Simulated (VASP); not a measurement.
Data:

```
PbF2
1.0
    0.00000     3.07586     3.07586
    3.07586     0.00000     3.07586
    3.07586     3.07586     0.00000
Pb F
1 2
Cartesian
  3.07586   3.07586   0.00000
  1.53793   1.53793   1.53793
  4.61379   4.61379   4.61379
```

Level of theory: RPBE GGA, VASP's PBE PAW potentials (set 64) (plane waves; VASP 6.6.1). Run with 520 eV cut-off, 6×6×6 Γ-centred mesh, Gaussian smearing of 0.050 eV, potentials Pb_d F.

Problem. The job: PbF$_{2}$ (fluorite), 3 atoms, RPBE, static run, 520 eV, 6×6×6 Γ-centred mesh. Roughly how much core time does it take on a busy server core?

Solution. About 10 core-seconds (one run on a shared machine, a rough figure). It had 16 irreducible k-points, 18 bands, up to 1588 plane waves and 15 electronic steps.

The compound is PbF2 in the fluorite structure, the β form. This cell is one point of a volume scan, at 1.03 of the reference volume.
